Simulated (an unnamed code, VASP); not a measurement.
# Al2W (Al-W-Al stack, (100) layers): VASP beside the unnamed code

Aim: how closely do two programs agree when they are given the same cell, functional and k mesh? The cell is taken from a series of runs on this material, whose earlier steps may have relaxed, scaled, displaced or heated it; both programs get it as it stands.

Method: plane waves, with VASP 6.6.1 beside it; PBEsol, in the unnamed code.

## Step 1: The structure

The cell holds 3 atoms: 2 Al and 1 W. Its edges and angles: a = 2.815 Å, b = 2.815 Å, c = 14.981 Å, α = 90.0°, β = 90.0°, γ = 90.0°. It derives from Al2W. Vacuum lies along c.

Coordinates:

```xyz
3
Lattice="2.8152 0.0000 0.0000 0.0000 2.8152 0.0000 0.0000 0.0000 14.9814" Properties=species:S:1:pos:R:3
Al    0.0000    0.0000    5.5000
Al    0.0000    0.0000    9.4814
W     1.4076    1.4076    7.4907
```

## Step 2: VASP: single point, PBEsol

A single point takes one fixed geometry, so differences don't come from the geometry; what else differs is listed under the comparison.

Lines of VASP's logs that name or quote its potential files are left out.

File INCAR:

```
SYSTEM = Al2W
PREC = Accurate
ENCUT = 520
EDIFF = 1E-06
NELM = 120
ISMEAR = 0
SIGMA = 0.1
LREAL = .FALSE.
ALGO = Normal
GGA = PS
NBANDS = 12
LASPH = .TRUE.
LORBIT = 11
LWAVE = .FALSE.
LCHARG = .FALSE.
ISIF = 2
LDIPOL = .TRUE.
IDIPOL = 3
DIPOL = 0.5 0.5 0.5
LVHAR = .TRUE.
GGA_COMPAT = .FALSE.
NELMDL = -8
```

File POSCAR:

```
Al2W
1.0
    2.8152400000      0.0000000000      0.0000000000
    0.0000000000      2.8152400000      0.0000000000
    0.0000000000      0.0000000000     14.9813500000
Al W
2 1
Direct
    0.0000000000      0.0000000000      0.3671231100
    0.0000000000      0.0000000000      0.6328768900
    0.5000000000      0.5000000000      0.5000000000
```

File KPOINTS:

```
Automatic mesh
0
Gamma
6 6 1
0 0 0
```

Potentials, in the order of the species: Al and W (PBE family, release 64).

Command:

```sh
> mpirun -np 1 vasp_std
```

Numbers of over 12 decimals in the logs are rounded to 6 here.

Output:

```text
[banner, memory and clock lines left out]
running    1 mpi-ranks, on    1 nodes
 distrk:  each k-point on    1 cores,    1 groups
 distr:  one band on    1 cores,    1 groups

 POSCAR found type information on POSCAR AlW
 POSCAR found :  2 types and       3 ions
|                                                                             |
|               ----> ADVICE to this user running VASP <----                  |
|                                                                             |
|     You enforced a specific xc type in the INCAR file but a different       |
|     [... a line on the potential file left out ...]
|     I HOPE YOU KNOW WHAT YOU ARE DOING!                                     |
|                                                                             |

 LDA part: xc-table for (Slater+PW92), standard interpolation
 POSCAR, INCAR and KPOINTS ok, starting setup
 FFT: planning ... GRIDC
 FFT: planning ... GRID_SOFT
 FFT: planning ... GRID
 WAVECAR not read
 entering main loop
       N       E                     dE             d eps       ncg     rms          rms(c)
DAV:   1     0.328956340028E+02    0.32896E+02   -0.41460E+03   240   0.747E+02
DAV:   2    -0.176170681262E+02   -0.50513E+02   -0.47424E+02   380   0.131E+02
DAV:   3    -0.213797370101E+02   -0.37627E+01   -0.36518E+01   304   0.331E+01
DAV:   4    -0.215002235687E+02   -0.12049E+00   -0.12016E+00   316   0.682E+00
DAV:   5    -0.215045814969E+02   -0.43579E-02   -0.43575E-02   348   0.126E+00
DAV:   6    -0.215046763187E+02   -0.94822E-04   -0.94821E-04   368   0.186E-01
DAV:   7    -0.215046779364E+02   -0.16177E-05   -0.16176E-05   376   0.212E-02
DAV:   8    -0.215046779999E+02   -0.63512E-07   -0.63546E-07   256   0.333E-03    0.186E+01
DAV:   9    -0.205569793979E+02    0.94770E+00   -0.11872E+00   300   0.580E+00    0.860E+00
DAV:  10    -0.202932373574E+02    0.26374E+00   -0.90741E-01   288   0.489E+00    0.680E-01
DAV:  11    -0.202926400114E+02    0.59735E-03   -0.75070E-02   288   0.166E+00    0.356E-01
DAV:  12    -0.202883814861E+02    0.42585E-02   -0.84897E-03   288   0.556E-01    0.120E-01
DAV:  13    -0.202877232001E+02    0.65829E-03   -0.61425E-04   292   0.144E-01    0.581E-02
DAV:  14    -0.202873703726E+02    0.35283E-03   -0.10475E-03   276   0.131E-01    0.455E-02
DAV:  15    -0.202875593607E+02   -0.18899E-03   -0.20753E-04   264   0.723E-02    0.241E-02
DAV:  16    -0.202881206543E+02   -0.56129E-03   -0.13948E-04   264   0.650E-02    0.878E-03
DAV:  17    -0.202883728546E+02   -0.25220E-03   -0.40287E-05   288   0.341E-02    0.746E-03
DAV:  18    -0.202884551121E+02   -0.82257E-04   -0.83377E-06   284   0.140E-02    0.253E-03
DAV:  19    -0.202884590317E+02   -0.39196E-05   -0.87287E-07   240   0.441E-03    0.873E-04
DAV:  20    -0.202884599251E+02   -0.89341E-06   -0.14278E-07   200   0.190E-03
   1 F= -.20288460E+02 E0= -.20283006E+02  d E =-.109085E-01
```

Hardware: 1 MPI rank of AMD EPYC 9R45 (Zen 5), shared host.

OUTCAR, selected parts (step 2):

```text
ion  position               nearest neighbor table
   1  0.000  0.000  0.367-   3 2.82   3 2.82   3 2.82   3 2.82
   2  0.000  0.000  0.633-   3 2.82   3 2.82   3 2.82   3 2.82
   3  0.500  0.500  0.500-   1 2.82   2 2.82   1 2.82   2 2.82   1 2.82   2 2.82   1 2.82   2 2.82

  LATTYP: Found a simple tetragonal cell.
 ALAT       =     2.8152400000
 C/A-ratio  =     5.3215178812

 Subroutine GETGRP returns: Found 16 space group operations
 (whereof 16 operations were pure point group operations)

The static configuration has the point symmetry D_4h.

 Found     10 irreducible k-points:

   k-points           NKPTS =     10   k-points in BZ     NKDIM =     10   number of bands    NBANDS=     12

   dimension x,y,z NGX =    24 NGY =   24 NGZ =  112
   dimension x,y,z NGXF=    48 NGYF=   48 NGZF=  224

   ENCUT  =  520.0 eV  38.22 Ry    6.18 a.u.   5.23  5.23 27.86*2*pi/ulx,y,z

   NELECT =      12.0000    total number of electrons

 k-points in reciprocal lattice and weights: Automatic mesh
   0.00000000  0.00000000  0.00000000       0.028
   0.16666667  0.00000000  0.00000000       0.111
   0.33333333  0.00000000  0.00000000       0.111
   0.50000000  0.00000000  0.00000000       0.056
   0.16666667  0.16666667  0.00000000       0.111
   0.33333333  0.16666667  0.00000000       0.222
   0.50000000  0.16666667  0.00000000       0.111
   0.33333333  0.33333333  0.00000000       0.111
   0.50000000  0.33333333  0.00000000       0.111
   0.50000000  0.50000000  0.00000000       0.028

 dipolmoment           0.000000      0.000000     -0.000000 electrons x Angstroem

 average (electrostatic) potential at core
       1 -79.5724       2 -79.5724       3 -44.8927

 E-fermi :   0.4214

 k-point     1 :       0.0000    0.0000    0.0000
  band No.  band energies     occupation
    ...
      2      -7.0797      2.00000
      3      -4.6794      2.00000
      4      -3.0093      2.00000
      5      -0.5060      2.00000
      6      -0.3775      2.00000
      7       1.6254      0.00000
      8       1.6254      0.00000
      9       3.8436      0.00000
     10       4.3701      0.00000
     11       5.1627      0.00000
    ...

 k-point     2 :       0.1667    0.0000    0.0000
  band No.  band energies     occupation
    ...
      2      -6.7084      2.00000
      3      -4.0814      2.00000
      4      -2.5054      2.00000
      5      -0.8888      2.00000
      6      -0.1968      2.00000
      7       1.4050      0.00000
      8       1.8060      0.00000
      9       2.8352      0.00000
     10       4.7791      0.00000
     11       5.3533      0.00000
    ...

 k-point     3 :       0.3333    0.0000    0.0000
  band No.  band energies     occupation
    ...
      2      -5.7986      2.00000
      3      -2.9806      2.00000
      4      -1.9650      2.00000
      5      -1.8654      2.00000
      6       0.1805      1.99934
      7       1.2019      0.00000
      8       1.3881      0.00000
      9       2.2008      0.00000
     10       3.1888      0.00000
     11       4.7103      0.00000
    ...

  Total       -4.6747532     -4.6747532     -0.9005977      0.0000000      0.0000000      0.0000000
  in kB      -63.0793886    -63.0793886    -12.1523315      0.0000000      0.0000000      0.0000000
  external PRESSURE =     -46.1037029 kB  Pullay stress =       0.0000000 kB

  energy-cutoff  :      520.00
  volume of cell :      118.74
      direct lattice vectors                 reciprocal lattice vectors
     2.815240000  0.000000000  0.000000000     0.355209503  0.000000000  0.000000000
     0.000000000  2.815240000  0.000000000     0.000000000  0.355209503  0.000000000
     0.000000000  0.000000000 14.981350000     0.000000000  0.000000000  0.066749659

 POSITION                                       TOTAL-FORCE (eV/Angst)
 -----------------------------------------------------------------------------------
      0.00000      0.00000      5.50000        -0.000000      0.000000      0.223658
      0.00000      0.00000      9.48135         0.000000      0.000000     -0.223658
      1.40762      1.40762      7.49068        -0.000000     -0.000000      0.000000
 -----------------------------------------------------------------------------------
    total drift:                                0.000000      0.000000     -0.000000

  FREE ENERGIE OF THE ION-ELECTRON SYSTEM (eV)
  ---------------------------------------------------
  free  energy   TOTEN  =       -20.2884599251 eV

  energy  without entropy=      -20.2775513759  energy(sigma->0) =      -20.28300565

 vacuum level on the upper side and lower side of the slab         5.239         5.239

 total charge
# of ion       s       p       d       tot
------------------------------------------
    1        0.411   0.355   0.000   0.766
    2        0.411   0.355   0.000   0.766
    3        0.612   0.539   4.163   5.315
--------------------------------------------------
tot          1.434   1.250   4.163   6.847

[... 3 further parts left out ...]
```

The run ends at a pressure of -4.61 GPa, with forces up to 0.22 eV/Å.

## Step 3: unnamed code: single point, PBEsol

The unnamed code runs on its PAW soft_1 files.

The same cell, functional, mesh and smearing now go to the unnamed code, which takes its cutoff from its data sets.

File input.yaml:

```yaml
crystal:
  lattice:
    - [2.81524, 0.0, 0.0]
    - [0.0, 2.81524, 0.0]
    - [0.0, 0.0, 14.98135]
  atoms:
    - { symbol: Al, position: [0.0, 0.0, 0.36712311] }
    - { symbol: W, position: [0.5, 0.5, 0.5] }
    - { symbol: Al, position: [0.0, 0.0, 0.63287689] }
  periodic: [true, true, false]
kpoints:
  mp_grid: { grid: [6, 6, 1] }
hamiltonian:
  xc: pbesol
  pseudopotentials: { kind: paw, paw: { folder: soft_1 }, xc_functional: pbe }
scf:
  occupations: { method: gaussian, width: 0.1 }
output:
  forces: true
  stress: true
  eigenvalues: true
```

Command:

```sh
> dft run input.yaml --threads 4 --pin off --max-ram 12288MiB --backend cpu --events-out ev --progress --plain --runs-dir out
```

Output:

```text
Warning: crystal.periodic: the lattice vector that does not repeat stood 0.000° off the slab's normal, 14.981 Å along it as the deck builds it. The run solves the slab on a vector along the normal, 31.763 Å long, with every atom where it was (on the deck's vector they left 11.00 Å outside them, and the widest stretch free of ions among them is 1.99 Å). A fractional position that the run reports is one of the run's ce [...]
crystal.periodic: the lattice vector that does not repeat stood 0.000° off the slab's normal, 14.981 Å along it as the deck builds it. The run solves the slab on a vector along the normal, 31.763 Å long, with every atom where it was (on the deck's vector they left 11.00 Å outside them, and the widest stretch free of ions among them is 1.99 Å). A fractional position that the run reports is one of the run's cell, which [...]
Engine: dft, aarch64-unknown-linux-gnu
Pseudopotentials: kind: paw
Pseudopotential: Al, paw, valence charge 3, recommended cutoff 420 eV (normal), soft_1/Al.paw
Pseudopotential: W, paw, valence charge 14, recommended cutoff 420 eV (normal), soft_1/W.paw
Functional definition: PBEsol
  exchange = pbesol_x
  correlation = pbesol_c
Crystal: 3 atoms, lattice volume = 251.738 Å³
Basis set: ecut = 420 eV, 4975 PW (Γ), exchange–correlation on 40×40×432 points (8 copies of the dense FFT grid, shifted against one another)
Bands: 14, of which v1, the nominal top of the filled ones, is band 10 counted from 1 (9 counted from 0)
Symmetry: 16 space group operations
Space group: P4/mmm (ITA 123), of the structure as read, at distance tolerance 6.3e-5 Å
k-points: 10 of 36
Non-local potential: Al, projectors of the file, l = 0: 2, l = 1: 2, l = 2: 1
Non-local potential: W, projectors of the file, l = 0: 3, l = 1: 2, l = 2: 2, l = 3: 1
PAW form: soft (Blöchl's): semilocal exchange-correlation on the pseudo side does not see the compensation charge
PAW frozen core: Al, regenerated for the run's functional, and the local potential with it (the file was generated under x = pbe(κ = 0.804, μ = 0.219515), c = pbe(β = 0.066725))
PAW frozen core: W, regenerated for the run's functional, and the local potential with it (the file was generated under x = pbe(κ = 0.804, μ = 0.219515), c = pbe(β = 0.066725))
PAW one-centre angular grid: Al, 110 points (default); XC on 64 Gauss nodes
PAW one-centre angular grid: W, 590 points (default); XC on 64 Gauss nodes
Initial density: superposition of atomic densities (neutral atoms: chi_scale 0, normalization atom)
Initial wavefunctions: pseudopotential atomic-orbital guess
Functional: x = pbesol(κ = 0.804, μ = 0.123457), c = pbesol(β = 0.046)
SCF iter   1: F=—  HF=-11306.202934 eV  |F-HF|=—  |Δ(HF+E_count)|=         —  Δρ=2.24e-2  dr2=1.19e1  ethr=3.10e-3  ⟨swp⟩=13.6  Hψ=1487  notcnv=0
preconditioner: auto → LDOS  [insulator: Δε(μ)=0.111 eV  Ē_g=5.685 eV  σ=0.100 eV  W_gap=0.56  n_scr=18 (ndim 8)  ℏωp=8.1 eV  f_vac=0.709  D(μ)=2.88/eV (n_scr^D=14)  ε∞_Penn≈3.0  β→1.0]
SCF iter   2: F=—  HF=-11305.018851 eV  |F-HF|=—  |Δ(HF+E_count)|=    1.18e0  Δρ=1.52e-2  dr2=6.64e-1  ethr=3.10e-3  ⟨swp⟩=4.3  Hψ=468  notcnv=0
SCF iter   3: F=—  HF=-11304.928067 eV  |F-HF|=—  |Δ(HF+E_count)|=   9.08e-2  Δρ=2.75e-3  dr2=3.96e-2  ethr=3.10e-3  ⟨swp⟩=3.0  Hψ=306  notcnv=0  defer=1
SCF iter   4: F=—  HF=-11304.924889 eV  |F-HF|=—  |Δ(HF+E_count)|=   3.18e-3  Δρ=1.29e-3  dr2=1.10e-2  ethr=1.98e-4  ⟨swp⟩=3.6  Hψ=365  notcnv=0  defer=1
SCF iter   5: F=—  HF=-11304.923268 eV  |F-HF|=—  |Δ(HF+E_count)|=   1.62e-3  Δρ=3.80e-4  dr2=6.62e-4  ethr=5.51e-5  ⟨swp⟩=3.1  Hψ=248  notcnv=0  defer=1
SCF iter   6: F=—  HF=-11304.923220 eV  |F-HF|=—  |Δ(HF+E_count)|=   4.79e-5  Δρ=1.22e-4  dr2=4.93e-5  ethr=3.31e-6  ⟨swp⟩=3.4  Hψ=309  notcnv=0  defer=1
SCF iter   7: F=—  HF=-11304.923232 eV  |F-HF|=—  |Δ(HF+E_count)|=   1.14e-5  Δρ=2.32e-5  dr2=2.54e-6  ethr=2.46e-7  ⟨swp⟩=3.9  Hψ=337  notcnv=0  defer=1
SCF iter   8: F=—  HF=-11304.923232 eV  |F-HF|=—  |Δ(HF+E_count)|=   5.29e-7  Δρ=4.51e-6  dr2=1.58e-7  ethr=1.27e-8  ⟨swp⟩=3.5  Hψ=245  notcnv=0  defer=1
SCF iter   9: F=-11304.923232 eV  HF=-11304.923232 eV  |F-HF|=1.54e-9  |Δ(HF+E_count)|=   2.19e-8  Δρ=1.49e-6  dr2=1.59e-8  ethr=5.00e-10  ⟨swp⟩=13.5  Hψ=976  notcnv=0
SCF 1 converged in 9 iterations: F = -11304.923232 eV  dr2 = 1.59e-8
  greatest PAW one-centre occupation: 0.999 electrons in one spin orbital (limit 2), on the W atom at site 1 (counted from 0), in its partial waves of l = 0
SCF converged after 9 iterations
Free energy (F): -11304.923232 eV
Harris-Foulkes:  -11304.923232 eV  (|F-HF|=1.54e-9)
Internal energy: -11304.912706 eV  (E = F + TS)
E sigma→0 (E₀):  -11304.917969 eV
Entropy (-TS):   -0.010526 eV (-3.509 meV/atom)
Fermi energy:    -4.812567 eV
--- Per-component energies (eV) ---
  E_band       = -513.426142
  E_kinetic    = 462.970368
  E_local      = -30928.662545  (includes V_loc(G=0)·N_el)
  E_nonlocal   = -2.409733
  E_hartree    = 15205.650563
  E_xc         = -337.408856
  E_vxc        = -285.548047  (∫ρ·V_xc dr)
  E_paw        = -9364.516549  (= ΣΔE_a)
  E_vpaw       = -171.088781  (= ΣTr[D̂ρ^β])
  E_aug_tail   = 0.000154  (compensation charges beyond the density's cutoff)
  E_ewald      = 13659.203757
  E_core_change = 0.260136  (= ΣΔE_core)
  E_smearing   = -0.010526  (= −TS)
  E_closure    = -0.000000  (closes the sum)
  Σ components = -11304.923232   (vs F -11304.923232, Δ=0.00e0)
--- Forces (eV/Å), atoms counted from 1 ---
  atom   1  Al     0.00000000     0.00000000     0.19690057
  atom   2  W      0.00000000     0.00000000     0.00000000
  atom   3  Al     0.00000000     0.00000000    -0.19690057
  max |Σ_I F_I| component: 3.16e-30 eV/Å
--- 2D stress c σ (N/m, compression-positive) ---
       -9.104878       0.000000       0.000000
        0.000000      -9.104878       0.000000
        0.000000       0.000000       0.000000
  P = ½ c Tr σ = -9.1049 N/m
--- Band table (eV; the first three rows and the last of 10) ---
  k-point 0: bands = [... 6 lower, -9.9223, -8.2481, -5.7380, -5.6160, -3.6002, -3.6002, -1.3573, -0.6714]
  k-point 1: bands = [... 6 lower, -9.3220, -7.7389, -6.1294, -5.4283, -3.8356, -3.4182, -2.3801, -0.3174]
  k-point 2: bands = [... 6 lower, -8.2218, -7.2075, -7.0940, -5.0523, -4.0392, -3.8355, -3.0195, -2.0539]
  k-point 9: bands = [... 6 lower, -8.1445, -5.6369, -4.9753, -4.9753, -3.2349, -1.6778, -1.5332, -1.5332]
```

It took 1.6 s on 4 threads of Arm Neoverse V1, shared host; peak memory 0.47 GiB.

## Step 4: Comparison

Known differences besides the potentials themselves: the unnamed code cuts the interaction across the vacuum, VASP repeats the sheet with a dipole correction (LDIPOL); the data sets hold 20 valence electrons in the unnamed code (on its PAW soft_1 files) and 12 in VASP; the cutoff is 420 eV in the unnamed code and 520 eV in VASP; the unnamed code makes its cores anew for this functional, VASP keeps those of its PBE data sets. Total energies have different zeros and are not compared.

Forces (eV/Å; atoms numbered as in POSCAR):

```
atom       unnamed x, y, z          VASP x, y, z
 Al1   0.000, 0.000, 0.197   0.000, 0.000, 0.224
 Al2  0.000, 0.000, -0.197  0.000, 0.000, -0.224
  W3   0.000, 0.000, 0.000   0.000, 0.000, 0.000
```

The forces differ by 13 meV/Å r.m.s., which is 12.0 % of the r.m.s. force of 0.105 eV/Å (both taken over all components). Where the cell holds vacuum, a pressure given here is an average over it and none of the material.

## Step 5: Other set-ups

Further runs change the set-up of one program: the unnamed code's method, potentials or start, or VASP's data sets, cutoff or form of LDA. The table gives that difference for each run.

```
                                                       run  r.m.s. force difference (meV/Å)
                                                  as above                               13
VASP with the data sets Al and W_sv and a cutoff of 400 eV                              4.0
```

## Step 6: What came out

```
r.m.s. force difference (single point, PBEsol) : 13 meV/Å
```

In words: The r.m.s. force difference is 13 meV/Å (single point, PBEsol), beyond the 12 meV/Å picked in this series as the mark of a large difference. The data sets hold unlike numbers of valence electrons (20 in the unnamed code and 12 in VASP), so part of the differences may come from the potentials. Single point, PBEsol, VASP with the data sets Al and W_sv and a cutoff of 400 eV: r.m.s. force difference goes from 13 to 4.0 meV/Å. How closely two codes agree says nothing of how well the functional describes the real material.

[Lines on the potential files, build, host, timing and source positions are cut from VASP's logs without a mark.]

[Logs are printed without paths, hosts, clocks, repeated set-up lines and the standing remarks that a program may print on its own settings, such as how far it seeks lower states.]

[Hosts, paths, dates, database ids (printed as entryN), source tags and the programs' standing remarks are cut or masked in the printed files.]

[VASP runs that did not converge can be left out without a line of their own.]
